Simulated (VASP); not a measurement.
Input:

```xyz
2
Lattice="0.0000 2.9907 2.9907 2.9907 0.0000 2.9907 2.9907 2.9907 0.0000" Properties=species:S:1:pos:R:3 pbc="T T T"
Hf     0.0000     0.0000     0.0000
B      1.4953     1.4953     1.4953
```

The numbers are results of PBEsol GGA, VASP's PBE PAW potentials (set 64) (plane waves; VASP), not measurements. Numerical set-up: 520 eV cut-off, 10×10×10 Γ-centred mesh, first-order Methfessel-Paxton smearing of 0.10 eV, potentials Hf_pv B.

Energy and stress use the plane-wave basis of the starting cell.

The ions, cell shape and volume are relaxed. Predict the relaxed structure.

```xyz
2
Lattice="0.0000 2.5938 2.5938 2.5938 0.0000 2.5938 2.5938 2.5938 0.0000" Properties=species:S:1:pos:R:3 pbc="T T T"
Hf     0.0000     0.0000     0.0000
B      1.2969     1.2969     1.2969
```
Space group F-43m (216), at a tolerance of 0.03 Å.

How do energy and volume change from the first to the last step?

The energy (σ→0) changes by -861.6 meV/atom and the volume by -34.8 %, in 3 ionic steps.

The structure was generated: HfB was put into the zinc blende type (F-43m), which need not be its known phase. This run relaxes it. Symmetry was kept, so distortions that lower it aren't found. The electron count is odd and the run is not spin-polarised, which forces a metal.
